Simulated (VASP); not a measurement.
Consider the following.

```yaml
crystal:
  lattice:
    - [6.18972, 0.00000, 0.00000]
    - [0.00000, 4.37679, 0.00000]
    - [0.00000, 0.00000, 28.45146]
  atoms:
    - { symbol: In, position: [0.94619, 0.00000, 0.67556] }
    - { symbol: In, position: [0.51955, 0.50000, 0.61993] }
    - { symbol: In, position: [0.01553, 0.00000, 0.53654] }
    - { symbol: In, position: [0.51553, 0.50000, 0.46346] }
    - { symbol: In, position: [0.01955, 0.00000, 0.38007] }
    - { symbol: In, position: [0.44619, 0.50000, 0.32444] }
    - { symbol: As, position: [0.26807, 0.00000, 0.61415] }
    - { symbol: As, position: [0.73702, 0.50000, 0.70206] }
    - { symbol: As, position: [0.26365, 0.00000, 0.45959] }
    - { symbol: As, position: [0.76365, 0.50000, 0.54041] }
    - { symbol: As, position: [0.23702, 0.00000, 0.29794] }
    - { symbol: As, position: [0.76807, 0.50000, 0.38585] }
```

Computed with PBE GGA, VASP's PBE PAW potentials (set 64) (plane waves; VASP 6.6.1). Run with PREC = Normal, 400 eV cut-off, 4×5×1 Γ-centred mesh, Gaussian smearing of 0.050 eV, potentials In_d As.

Unless said otherwise, spin-orbit coupling is left out, though it shifts the bands of the heavy elements here.

Question: Estimate the energy per atom (σ→0), band gap (on the k-mesh) with the smallest direct gap where there is one.

Answer: 
```yaml
band gap (on the k-mesh): 0.47 eV
smallest direct gap (on the k-mesh): 0.47 eV
energy per atom (σ→0): -3.730 eV/atom
```

The absolute energy has meaning only against runs of the same code, potentials and settings.

The cell is a thin slab with vacuum, built from InAs (zinc blende): (110) face.
